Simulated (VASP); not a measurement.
These are r2SCAN meta-GGA, VASP's PBE PAW potentials (set 64) (plane waves; VASP 6.6.1) values and carry that method's errors.

VASP ran on this input.

**POSCAR**
```
SnS
1
    0.0000000000     2.6352000000     2.6352000000
    2.6352000000     0.0000000000     2.6352000000
    2.6352000000     2.6352000000     0.0000000000
Sn S
1 1
Direct
  0.0000000000   0.0000000000   0.0000000000
  0.5000000000   0.5000000000   0.5000000000
```

File KPOINTS:
```
Automatic mesh
0
Gamma
8 8 8
0 0 0
```

### INCAR
```
! general
SYSTEM   =  SnS
PREC     =  Accurate
ENCUT    =  400   ! plane-wave cut-off (eV)
LREAL    =  F
LASPH    =  T   ! aspherical one-centre terms

! electronic loop
EDIFF    =  1E-6
NELM     =  100   ! most electronic steps
ALGO     =  Normal   ! blocked Davidson
LMAXMIX  =  4   ! l cut-off of mixed one-centre charges
LMIXTAU  =  T

! smearing
ISMEAR   =  0   ! Gaussian
SIGMA    =  0.05

! functional
METAGGA  =  R2SCAN

! ions
IBRION   =  2   ! conjugate gradients
NSW      =  60   ! most ionic steps
ISIF     =  3   ! ions, shape and volume
EDIFFG   =  -0.01

! output
LWAVE    =  F
LCHARG   =  F
```

POTCAR, in this order: Sn_d S (PBE.64 set). Program: vasp_std.

Output of the run:

OSZICAR:
```
       N       E                     dE             d eps       ncg     rms          rms(c)
DAV:   1     0.988413657020E+02    0.98841E+02   -0.91200E+03   824   0.174E+03
DAV:   2    -0.263274099333E+02   -0.12517E+03   -0.12239E+03   878   0.381E+02
DAV:   3    -0.359589299252E+02   -0.96315E+01   -0.95304E+01  1046   0.984E+01
DAV:   4    -0.361740540325E+02   -0.21512E+00   -0.21506E+00   938   0.161E+01
DAV:   5    -0.361810829032E+02   -0.70289E-02   -0.70288E-02  1192   0.262E+00    0.125E+01
DAV:   6    -0.325236831202E+02    0.36574E+01   -0.11219E+00   950   0.190E+01    0.823E+00
DAV:   7    -0.328090434499E+02   -0.28536E+00   -0.70082E-01   968   0.110E+01    0.177E+00
DAV:   8    -0.325851644434E+02    0.22388E+00   -0.28871E-01   932   0.749E+00    0.107E+00
DAV:   9    -0.324638416288E+02    0.12132E+00   -0.24943E-01   818   0.489E+00    0.631E-01
DAV:  10    -0.325799048556E+02   -0.11606E+00   -0.25363E-01   812   0.486E+00    0.334E-01
DAV:  11    -0.326008465586E+02   -0.20942E-01   -0.26978E-02   812   0.174E+00    0.981E-02
DAV:  12    -0.326007783358E+02    0.68223E-04   -0.43690E-04  1102   0.209E-01    0.919E-02
DAV:  13    -0.326010196550E+02   -0.24132E-03   -0.64371E-04   892   0.169E-01    0.149E-01
DAV:  14    -0.326011128585E+02   -0.93203E-04   -0.12996E-04   896   0.108E-01    0.156E-01
DAV:  15    -0.326011458752E+02   -0.33017E-04   -0.51771E-05   842   0.723E-02    0.152E-01
DAV:  16    -0.326011585602E+02   -0.12685E-04   -0.65558E-06   854   0.275E-02    0.138E-01
DAV:  17    -0.326011540976E+02    0.44626E-05   -0.39674E-06   882   0.292E-02    0.103E-01
DAV:  18    -0.326011532898E+02    0.80775E-06   -0.63346E-06  1144   0.281E-02
   1 F= -.32601153E+02 E0= -.32601153E+02  d E =-.326012E+02
       N       E                     dE             d eps       ncg     rms          rms(c)
DAV:   1    -0.649317140148E+02   -0.32331E+02   -0.12360E+03  1130   0.959E+02    0.350E+01
DAV:   2    -0.392663114739E+02    0.25665E+02   -0.92329E+01  1064   0.992E+01    0.129E+01
DAV:   3    -0.332379685103E+02    0.60283E+01   -0.18756E+01  1110   0.485E+01    0.386E+00
DAV:   4    -0.335852249802E+02   -0.34726E+00   -0.15407E+00   854   0.129E+01    0.125E+00
DAV:   5    -0.331747988307E+02    0.41043E+00   -0.21932E-01   812   0.588E+00    0.660E-01
DAV:   6    -0.332373722858E+02   -0.62573E-01   -0.19741E-01   812   0.394E+00    0.478E-01
DAV:   7    -0.332371305200E+02    0.24177E-03   -0.66261E-02   812   0.313E+00    0.261E-01
DAV:   8    -0.332301767620E+02    0.69538E-02   -0.24207E-02   824   0.177E+00    0.140E-01
DAV:   9    -0.332400768022E+02   -0.99000E-02   -0.22457E-02   818   0.183E+00    0.796E-02
DAV:  10    -0.332433927352E+02   -0.33159E-02   -0.10093E-03   836   0.386E-01    0.520E-02
DAV:  11    -0.332433078521E+02    0.84883E-04   -0.50149E-05   950   0.587E-02    0.414E-02
DAV:  12    -0.332435013782E+02   -0.19353E-03   -0.17775E-04   842   0.174E-01    0.191E-02
DAV:  13    -0.332435537371E+02   -0.52359E-04   -0.16138E-04   830   0.114E-01    0.953E-03
DAV:  14    -0.332436041868E+02   -0.50450E-04   -0.45887E-05   860   0.879E-02    0.122E-02
DAV:  15    -0.332436111288E+02   -0.69420E-05   -0.24902E-06   872   0.127E-02    0.104E-02
DAV:  16    -0.332436157612E+02   -0.46323E-05   -0.20715E-06   622   0.183E-02    0.503E-03
DAV:  17    -0.332436162984E+02   -0.53719E-06   -0.11488E-06   478   0.904E-03
   2 F= -.33243616E+02 E0= -.33243616E+02  d E =-.642463E+00
       N       E                     dE             d eps       ncg     rms          rms(c)
DAV:   1    -0.393853238024E+02   -0.61417E+01   -0.11191E+02   980   0.141E+02    0.159E+01
DAV:   2    -0.343191974890E+02    0.50661E+01   -0.11286E+01   986   0.625E+01    0.594E+00
DAV:   3    -0.335148940930E+02    0.80430E+00   -0.23736E+00  1000   0.266E+01    0.190E+00
DAV:   4    -0.334890307594E+02    0.25863E-01   -0.26318E-01   830   0.580E+00    0.112E+00
DAV:   5    -0.334900480452E+02   -0.10173E-02   -0.10921E-01   812   0.376E+00    0.347E-01
DAV:   6    -0.334574972228E+02    0.32551E-01   -0.15595E-01   812   0.387E+00    0.268E-01
DAV:   7    -0.335062902356E+02   -0.48793E-01   -0.17939E-02   812   0.122E+00    0.115E-01
DAV:   8    -0.335136343775E+02   -0.73441E-02   -0.45348E-03   812   0.604E-01    0.332E-02
DAV:   9    -0.335149696826E+02   -0.13353E-02   -0.25630E-03   812   0.505E-01    0.345E-02
DAV:  10    -0.335150479469E+02   -0.78264E-04   -0.89188E-05   956   0.806E-02    0.261E-02
DAV:  11    -0.335150092005E+02    0.38746E-04   -0.63981E-06   854   0.222E-02    0.204E-02
DAV:  12    -0.335152121099E+02   -0.20291E-03   -0.12481E-04   812   0.104E-01    0.112E-02
DAV:  13    -0.335152241026E+02   -0.11993E-04   -0.15574E-05   812   0.351E-02    0.272E-03
DAV:  14    -0.335152341861E+02   -0.10083E-04   -0.28837E-06   804   0.172E-02    0.481E-03
DAV:  15    -0.335152326281E+02    0.15580E-05   -0.17366E-07   406   0.518E-03    0.340E-03
DAV:  16    -0.335152334234E+02   -0.79527E-06   -0.19493E-07   406   0.415E-03
   3 F= -.33515233E+02 E0= -.33515233E+02  d E =-.914080E+00
```

OUTCAR:
```
------------------------ aborting loop because EDIFF is reached ----------------------------------------
  FORCE on cell =-STRESS in cart. coord.  units (eV):
  Direction    XX          YY          ZZ          XY          YZ          ZX
  --------------------------------------------------------------------------------------
  Total       -0.0055344     -0.0055344     -0.0055344     -0.0000000     -0.0000000      0.0000000
  in kB       -0.1821477     -0.1821477     -0.1821477     -0.0000000     -0.0000000      0.0000000
  external PRESSURE =      -0.1821477 kB  Pullay stress =       0.0000000 kB
  volume of cell :       48.68
      direct lattice vectors                 reciprocal lattice vectors
     0.000000000  2.898067931  2.898067931    -0.172528737  0.172528737  0.172528737
     2.898067931  0.000000000  2.898067931     0.172528737 -0.172528737  0.172528737
     2.898067931  2.898067931  0.000000000     0.172528737  0.172528737 -0.172528737
 POSITION                                       TOTAL-FORCE (eV/Angst)
 -----------------------------------------------------------------------------------
      0.00000      0.00000      0.00000         0.000000      0.000000      0.000000
      2.89807      2.89807      2.89807         0.000000     -0.000000      0.000000
 -----------------------------------------------------------------------------------
    total drift:                                0.000000     -0.000000     -0.000000
  FREE ENERGIE OF THE ION-ELECTRON SYSTEM (eV)
  ---------------------------------------------------
  free  energy   TOTEN  =       -33.5152334234 eV

  energy  without entropy=      -33.5152334234  energy(sigma->0) =      -33.51523342

 reached required accuracy - stopping structural energy minimisation
```
(Selected blocks of OUTCAR.)

**CONTCAR**
```
SnS
   1.00000000000000
     0.0000000000000000    2.8980679312872457    2.8980679312872457
     2.8980679312872457    0.0000000000000000    2.8980679312872457
     2.8980679312872457    2.8980679312872457    0.0000000000000000
  Sn              S
     1     1
Direct
     0.0000000000000000    0.0000000000000000    0.0000000000000000
     0.5000000000000000    0.5000000000000000    0.5000000000000000
```

Energy and stress use the plane-wave basis of the starting cell.

The structure was generated: SnS was put into the rock salt type (Fm-3m), which need not be its known phase. This run relaxes it. Symmetry was kept, so distortions that lower it aren't found.
